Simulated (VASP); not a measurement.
Computed with PBE GGA, VASP's PBE PAW potentials (set 64) (plane waves; VASP).

VASP input:

**POSCAR**
```
TaC
3.1592120
  0.0000000000   0.7071067089   0.7071067089
  0.7071067089   0.0000000000   0.7071067089
  0.7071067089   0.7071067089   0.0000000000
Ta C
1 1
Cartesian
  0.0179343475   0.0207521677   0.0112422896
  0.6891723614   0.6863545412   0.6958644193
```

File KPOINTS:
```
Automatic mesh
0
Gamma
10 10 10
0 0 0
```

**INCAR**
```
EDIFF=1E-6   ! SCF stop (eV)
SYSTEM=TaC
GGA=PE   ! PBE
ALGO=Normal   ! blocked Davidson
LMAXMIX=6   ! l cut-off of mixed one-centre charges
LREAL=.False.   ! projection in real space or not
ISIF=2
SIGMA=0.05   ! width (eV)
PREC=Accurate
LWAVE=.False.
LASPH=.True.   ! aspherical one-centre terms
ISMEAR=-1
ENCUT=400
NELM=100   ! most electronic steps
LCHARG=.False.
```

POTCAR, in this order: Ta_pv C (PBE.64 set). Program: vasp_std.

What will the output report for the number of irreducible k-points (NKPTS), largest plane-wave count, number of space-group operations, FFT grid (NGX, NGY, NGZ)?

```yaml
number of irreducible k-points (NKPTS): 504
largest_plane_wave_count: 414
number_of_space_group_operations: 1
FFT grid (NGX, NGY, NGZ): 24 × 24 × 24
```

The structure comes from a computed database's TaC entry; how it stands against other phases isn't given here. The cell was not relaxed at this level, atoms are displaced from their ideal sites. The electron count is odd and the run is not spin-polarised, which forces a metal.
